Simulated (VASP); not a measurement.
VASP runs on AgNO$_{3}$ (space group R3m) share one base input (PBEsol GGA, plane waves, VASP's PBE PAW potentials (set 64)) and change the settings named in each case.

**KPOINTS**
```
Automatic mesh
0
Gamma
6 6 6
0 0 0
```

**POSCAR**
```
AgNO3
5.8374980
  0.4330127394   0.2500000857   0.4811146830
 -0.4330127394   0.2500000857   0.4811146830
  0.0000000000  -0.5000000000   0.4811146830
Ag N O
1 1 3
Direct
  0.9980400000   0.9980400000   0.9980400000
  0.5741100000   0.5741100000   0.5741100000
  0.4348750000   0.4348750000   0.8594800000
  0.8594800000   0.4348750000   0.4348750000
  0.4348750000   0.8594800000   0.4348750000
```

**INCAR**
```
LASPH=.TRUE.   # aspherical one-centre terms
ISIF=2   # forces and stress, cell fixed
LMAXMIX=4   # l cut-off of mixed one-centre charges
NELM=100
ALGO=Normal
EDIFF=1E-6   # SCF stop (eV)
LREAL=.FALSE.   # projection in real space or not
PREC=Accurate
SIGMA=0.01
LCHARG=.FALSE.
SYSTEM=AgNO3
ISMEAR=-1
GGA=PS
ENCUT=400   # plane-wave cut-off (eV)
LWAVE=.FALSE.
```

POTCAR, in this order: Ag N O (PBE.64 set). Program: vasp_std.

```csv
change,E(σ→0) (eV/atom),pressure (GPa),largest force (eV/Å)
base run,-5.7461,-1.11,2.010
"GGA removed, POTCAR Ag N O (LDA.64 set)",-6.1595,?,?
"GGA_COMPAT = .FALSE., LNONCOLLINEAR = .TRUE., LSORBIT = .TRUE., MAGMOM = 0.0 0.0 0.0 0.0 0.0 0.0 0.0 0.0 0.0 0.0 0.0 0.0 0.0 0.0 0.0, program vasp_ncl",-5.7497,?,?
KPOINTS 1×1×1 Γ-centred mesh,-5.5114,-0.64,2.006
```

**Question.** Some entries are withheld; supply them.

**Answer.** 
- GGA_COMPAT = .FALSE., LNONCOLLINEAR = .TRUE., LSORBIT = .TRUE., MAGMOM = 0.0 0.0 0.0 0.0 0.0 0.0 0.0 0.0 0.0 0.0 0.0 0.0 0.0 0.0 0.0, program vasp_ncl, pressure (GPa): -1.12
- GGA_COMPAT = .FALSE., LNONCOLLINEAR = .TRUE., LSORBIT = .TRUE., MAGMOM = 0.0 0.0 0.0 0.0 0.0 0.0 0.0 0.0 0.0 0.0 0.0 0.0 0.0 0.0 0.0, program vasp_ncl, largest force (eV/Å): 2.012
- GGA removed, POTCAR Ag N O (LDA.64 set), pressure (GPa): -5.77
- GGA removed, POTCAR Ag N O (LDA.64 set), largest force (eV/Å): 1.597

Energies of different potentials or functionals have different zeros.  At 400 eV the pressure can carry a Pulay error.

Left out are runs that ran out of time, are held back, or changed the cell or the kind of run, fixed moments of cells without a moment, rows past the twelfth, gaps on odd meshes, pressures of charged cells and columns that move by less than the noise.

The structure comes from a computed database's AgNO3 entry (R3m); how it stands against other phases isn't given here. The cell was not relaxed at this level, forces remain on its atoms, its lattice was scaled by up to 2.5 %.
